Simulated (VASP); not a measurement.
# Ba5F in VASP: single point with RPBE

Aim: the single point of Ba5F with RPBE.

Program: VASP 6.6.1. These are calculated values, not measurements. Logs are shortened: lines on timing, memory, paths and dates and some standing lists are left out, and cuts for length are marked.

## (1) The cell of the first run

The cell holds a slab with vacuum, 6 atoms: a = 5.020 Å, b = 5.020 Å, c = 29.047 Å, α = 90.00°, β = 90.00°, γ = 90.00°.

## (2) Single point, RPBE

INCAR reads:

```
  ALGO = Normal
  DIPOL = 0.5 0.5 0.518
  EDIFF = 1E-6
  ENCUT = 520
  GGA = RP
  IDIPOL = 3
  ISIF = 2
  ISMEAR = -1
  LASPH = T
  LCHARG = T
  LDIPOL = T
  LELF = T
  LREAL = F
  LVACPOTAV = T
  LVHAR = T
  LWAVE = F
  NBANDS = 38
  NELM = 80
  PREC = Accurate
  SIGMA = 0.1
```

KPOINTS reads:

```
k-points
0
Gamma
  6 6 1
```

POSCAR reads:

```
Ba5F
1.0
    5.0200000000      0.0000000000      0.0000000000
    0.0000000000      5.0200000000      0.0000000000
    0.0000000000      0.0000000000     29.0470859929
Ba F
5 1
Direct
    0.0000000000      0.0000000000      0.3098417515
    0.5000000000      0.5000000000      0.3962531733
    0.0000000000      0.0000000000      0.4886051700
    0.5000000000      0.5000000000      0.5813295539
    0.0000000000      0.0000000000      0.6674004809
    0.5000000000      0.5000000000      0.6664231818
```

Potentials or basis: VASP PAW PBE potentials, release 64 (Ba_sv, F).

The run is started by

```console
> cat potpaw_PBE.64/Ba_sv/POTCAR potpaw_PBE.64/F/POTCAR > POTCAR
> mpirun -np 1 vasp_std > vasp.out
```

OUTCAR:

```text
EDIFF = 1E-6
   ENCUT = 520
   GGA = RP
   ISIF = 2
   ISMEAR = -1
   LASPH = T
   LREAL = F
   NELM = 80
   PREC = Accurate

 ion  position               nearest neighbor table
   1  0.000  0.000  0.310-   2 4.35   2 4.35   2 4.35   2 4.35
   2  0.500  0.500  0.396-   1 4.35   1 4.35   1 4.35   1 4.35   3 4.45   3 4.45   3 4.45   3 4.45

   3  0.000  0.000  0.489-   2 4.45   2 4.45   2 4.45   2 4.45   4 4.46   4 4.46   4 4.46   4 4.46

   4  0.500  0.500  0.581-   6 2.47   5 4.34   5 4.34   5 4.34   5 4.34   3 4.46   3 4.46   3 4.46
                             3 4.46
   5  0.000  0.000  0.667-   4 4.34   4 4.34   4 4.34   4 4.34
   6  0.500  0.500  0.666-   4 2.47

  LATTYP: Found a simple tetragonal cell.
 ALAT       =     5.0200000000
 C/A-ratio  =     5.7862721101

  Lattice vectors:

 A1 = (   5.0200000000,   0.0000000000,   0.0000000000)
 A2 = (   0.0000000000,   5.0200000000,   0.0000000000)
 A3 = (   0.0000000000,   0.0000000000,  29.0470859929)

Analysis of symmetry for initial positions (statically):
=====================================================================
 Subroutine PRICEL returns:
 Original cell was already a primitive cell.

 Routine SETGRP: Setting up the symmetry group for a
 simple tetragonal supercell.

 Subroutine GETGRP returns: Found  8 space group operations
 (whereof  8 operations were pure point group operations)
 out of a pool of 16 trial point group operations.

The static configuration has the point symmetry C_4v.

Analysis of symmetry for dynamics (positions and initial velocities):
=====================================================================
 Subroutine PRICEL returns:
 Original cell was already a primitive cell.

 Routine SETGRP: Setting up the symmetry group for a
 simple tetragonal supercell.

 Subroutine GETGRP returns: Found  8 space group operations
 (whereof  8 operations were pure point group operations)
 out of a pool of 16 trial point group operations.

The dynamic configuration has the point symmetry C_4v.

 Subroutine INISYM returns: Found  8 space group operations
 (whereof  8 operations are pure point group operations),
 and found     1 'primitive' translations

----------------------------------------------------------------------------------------

                                     Primitive cell

  volume of cell :     731.9982

  direct lattice vectors                    reciprocal lattice vectors
     5.020000000  0.000000000  0.000000000     0.199203187  0.000000000  0.000000000
     0.000000000  5.020000000  0.000000000     0.000000000  0.199203187  0.000000000
     0.000000000  0.000000000 29.047085993     0.000000000  0.000000000  0.034426861

  length of vectors
     5.020000000  5.020000000 29.047085993     0.199203187  0.199203187  0.034426861

  position of ions in fractional coordinates (direct lattice)
     0.000000000  0.000000000  0.309841752
     0.500000000  0.500000000  0.396253173
     0.000000000  0.000000000  0.488605170
     0.500000000  0.500000000  0.581329554
     0.000000000  0.000000000  0.667400481
     0.500000000  0.500000000  0.666423182

  ion indices of the primitive-cell ions
   primitive index   ion index
                 1           1
                 2           2
                 3           3
                 4           4
                 5           5
                 6           6

----------------------------------------------------------------------------------------

 KPOINTS: k-points

Automatic generation of k-mesh.
 Grid dimensions read from file:
 generate k-points for:    6    6    1

 Generating k-lattice:

  Cartesian coordinates                     Fractional coordinates (reciprocal lattice)
     0.033200531  0.000000000  0.000000000     0.166666667  0.000000000  0.000000000
     0.000000000  0.033200531  0.000000000     0.000000000  0.166666667  0.000000000
     0.000000000  0.000000000  0.034426861     0.000000000  0.000000000  1.000000000

  Length of vectors
     0.033200531  0.033200531  0.034426861

  Shift w.r.t. Gamma in fractional coordinates (k-lattice)
     0.000000000  0.000000000  0.000000000

 Subroutine IBZKPT returns following result:
 ===========================================

 Found     10 irreducible k-points:

 Following reciprocal coordinates:
            Coordinates               Weight
  0.000000  0.000000  0.000000      1.000000
  0.166667  0.000000  0.000000      4.000000
  0.333333  0.000000  0.000000      4.000000
  0.500000  0.000000  0.000000      2.000000
  0.166667  0.166667  0.000000      4.000000
  0.333333  0.166667  0.000000      8.000000
  0.500000  0.166667  0.000000      4.000000
  0.333333  0.333333  0.000000      4.000000
  0.500000  0.333333  0.000000      4.000000
  0.500000  0.500000  0.000000      1.000000
   k-points           NKPTS =     10   k-points in BZ     NKDIM =     10   number of bands    NBANDS=     38
   number of dos      NEDOS =    301   number of ions     NIONS =      6
   total plane-waves  NPLWV = 345600
   dimension x,y,z NGX =    40 NGY =   40 NGZ =  216
   dimension x,y,z NGXF=    80 NGYF=   80 NGZF=  432
   ions per type =               5   1
   NGX,Y,Z   is equivalent  to a cutoff of  13.25, 13.25, 12.36 a.u.
   NGXF,Y,Z  is equivalent  to a cutoff of  26.49, 26.49, 24.72 a.u.
 SYSTEM =  unknown system
   PREC   = accura    normal or accurate (medium, high low for compatibility)
   ISTART =      0    job   : 0-new  1-cont  2-samecut
   ICHARG =      2    charge: 1-file 2-atom 10-const
   ISPIN  =      1    spin polarized calculation?
   LNONCOLLINEAR =      F non collinear calculations
   LSORBIT =      F    spin-orbit coupling
   LASPH  =      T    aspherical Exc in radial PAW
   ENCUT  =  520.0 eV  38.22 Ry    6.18 a.u.   9.33  9.33 54.01*2*pi/ulx,y,z
   NELM   =     80;   NELMIN=  2; NELMDL= -5     # of ELM steps
   EDIFF  = 0.1E-05   stopping-criterion for ELM
   LREAL  =      F    real-space projection
   EDIFFG = 0.1E-04   stopping-criterion for IOM
   NSW    =      0    number of steps for IOM
   IBRION =     -1    ionic relax: 0-MD 1-quasi-New 2-CG
   NFREE  =      0    steps in history (QN), initial steepest desc. (CG)
   ISIF   =      2    stress and relaxation
   ISYM   =      2    0-nonsym 1-usesym 2-fastsym
   POTIM  = 0.5000    time-step for ionic-motion
   TEBEG  =    0.0;   TEEND  =   0.0 temperature during run
   PSTRESS=    0.0 pullay stress
   NELECT =      57.0000    total number of electrons
   NUPDOWN=      -1.0000    fix difference up-down
   EMIN   =  10.00;   EMAX   =-10.00  energy-range for DOS
   EFERMI =   0.00;   METHOD = LEGACY
   ISMEAR =    -1;   SIGMA  =   0.10  broadening in eV -4-tet -1-fermi 0-gaus
   EFERMI_NEDOS =   21; number of points for ismear=-14 and -15
   IALGO  =     38    algorithm
   IMIX   =      4    mixing-type and parameters
     AMIX     =   0.40;   BMIX     =  1.00
     AMIX_MAG =   1.60;   BMIX_MAG =  1.00
  volume/ion in A,a.u.               =     122.00       823.29
  Fermi-wavevector in a.u.,A,eV,Ry     =   0.699085  1.321078  6.649431  0.488719
  Thomas-Fermi vector in A             =   1.782866
   LORBIT       =      0    0 simple, 1 ext, 2 COOP (PROOUT), +10 PAW based schemes
   GGA     = RP    functional components
   LHFCALC =     F    Hartree Fock is set to
   AEXX    =    0.0000 exact exchange contribution
   IVDW    =     0    specifies the selected vdW correction
   LEPSILON=     F    determine dielectric tensor
   LRPA    =     F    only Hartree local field effects (RPA)
 non-spin polarized calculation
  energy-cutoff  :      520.00
  volume of cell :      732.00
 maximum number of plane-waves:     19769
 NGX is ok and might be reduce to    40
   NGX = 19   NGY = 19   NGZ =109

 dipolmoment           0.000000      0.000000      0.105232 electrons x Angstroem

 number of electron      56.9999996 magnetization

 dipolmoment           0.000000      0.000000     -0.005714 electrons x Angstroem

 Free energy of the ion-electron system (eV)
  ---------------------------------------------------
  ext. energy  EPLUGINS =         0.00000000
  ---------------------------------------------------
  free energy    TOTEN  =       -13.97499267 eV

  energy without entropy =      -13.66193827  energy(sigma->0) =      -13.81846547

 E-fermi :  -0.3130     XC(G=0):  -3.8949

 val. band max:       -0.3429991788   @ k =   0.0000   0.0000   0.0000
 cond. band min:      -0.2940290293   @ k =   0.5000   0.3333   0.0000
 fundamental gap:      0.0489701495
 Fermi energy:        -0.3129720648

 k-point     1 :       0.0000    0.0000    0.0000
  band No.  band energies     occupation
      1     -30.3986      2.00000
      2     -29.8697      2.00000
      3     -29.3646      2.00000
      4     -29.2098      2.00000
      5     -29.0105      2.00000
      6     -24.0251      2.00000
[... 30 lines left out ...]
     37       1.2752      0.00000
     38       1.3731      0.00000

 k-point     2 :       0.1667    0.0000    0.0000
  band No.  band energies     occupation
      1     -30.3978      2.00000
      2     -29.8690      2.00000
      3     -29.3635      2.00000
      4     -29.2095      2.00000
      5     -29.0100      2.00000
      6     -24.0254      2.00000
[... 30 lines left out ...]
     37       1.1676      0.00000
     38       1.1934      0.00000

 k-point     3 :       0.3333    0.0000    0.0000
  band No.  band energies     occupation
      1     -30.3963      2.00000
      2     -29.8675      2.00000
      3     -29.3613      2.00000
      4     -29.2090      2.00000
      5     -29.0090      2.00000
      6     -24.0263      2.00000
[... 30 lines left out ...]
     37       1.0188      0.00000
[... 207 lines left out ...]
 k-point     9 :       0.5000    0.3333    0.0000
  band No.  band energies     occupation
      1     -30.3938      2.00000
      2     -29.8648      2.00000
      3     -29.3582      2.00000
      4     -29.2067      2.00000
      5     -29.0064      2.00000
      6     -24.0254      2.00000
[... 30 lines left out ...]
     37       0.9317      0.00001
     38       1.0270      0.00000

 k-point    10 :       0.5000    0.5000    0.0000
  band No.  band energies     occupation
      1     -30.3932      2.00000
      2     -29.8641      2.00000
      3     -29.3575      2.00000
      4     -29.2060      2.00000
      5     -29.0057      2.00000
      6     -24.0249      2.00000
[... 30 lines left out ...]
     37       0.8678      0.00001
     38       1.2775      0.00000

------------------------ aborting loop because EDIFF is reached ----------------------------------------

  FORCE on cell =-STRESS in cart. coord.  units (eV):
  Direction    XX          YY          ZZ          XY          YZ          ZX
  --------------------------------------------------------------------------------------
  -------------------------------------------------------------------------------------
  Total       -0.8559454     -0.8559454      0.9373862      0.0000000      0.0000000      0.0000000
  in kB       -1.8734697     -1.8734697      2.0517250      0.0000000      0.0000000      0.0000000
  external PRESSURE =      -0.5650714 kB  Pullay stress =       0.0000000 kB

 VOLUME and BASIS-vectors are now :
 -----------------------------------------------------------------------------
  energy-cutoff  :      520.00
  volume of cell :      732.00
      direct lattice vectors                 reciprocal lattice vectors
     5.020000000  0.000000000  0.000000000     0.199203187  0.000000000  0.000000000
     0.000000000  5.020000000  0.000000000     0.000000000  0.199203187  0.000000000
     0.000000000  0.000000000 29.047085993     0.000000000  0.000000000  0.034426861

 POSITION                                       TOTAL-FORCE (eV/Angst)
 -----------------------------------------------------------------------------------
      0.00000      0.00000      9.00000        -0.000000      0.000000     -0.166371
      2.51000      2.51000     11.51000        -0.000000     -0.000000      0.166373
      0.00000      0.00000     14.19256         0.000000      0.000000     -0.003001
      2.51000      2.51000     16.88593        -0.000000      0.000000     -0.223110
      0.00000      0.00000     19.38604        -0.000000      0.000000      0.015380
      2.51000      2.51000     19.35765        -0.000000      0.000000      0.210729
 -----------------------------------------------------------------------------------
    total drift:                                0.000000     -0.000000     -0.000049

  FREE ENERGIE OF THE ION-ELECTRON SYSTEM (eV)
  ---------------------------------------------------
  free  energy   TOTEN  =       -13.9749926732 eV

  energy  without entropy=      -13.6619382701  energy(sigma->0) =      -13.81846547

 vacuum level on the upper side and lower side of the slab         1.881         1.923
```

Wall time 6.6 min (1 thread of Intel Xeon 6975P-C (Granite Rapids), shared host); peak memory 0.83 GiB.

What came out:

| Quantity | Value |
| --- | --- |
| Free energy | -13.9750 eV |
| Largest force | 0.223 eV/Å |
| Band gap on the k mesh | zero (an odd number of electrons rules out a gap without spin polarisation) |

Forces in eV/Å, atoms in the order of the input:
```
Ba   0.000  0.000 -0.166
Ba   0.000  0.000  0.166
Ba   0.000  0.000 -0.003
Ba   0.000  0.000 -0.223
Ba   0.000  0.000  0.015
F    0.000  0.000  0.211
```

Caveat: the PAW data sets were made with another functional, which shifts forces and pressure a little; spin-orbit coupling is left out, which moves the levels of the heavy elements; an odd number of electrons without spin polarisation forces a metal; a magnetic or distorted state may lie lower.
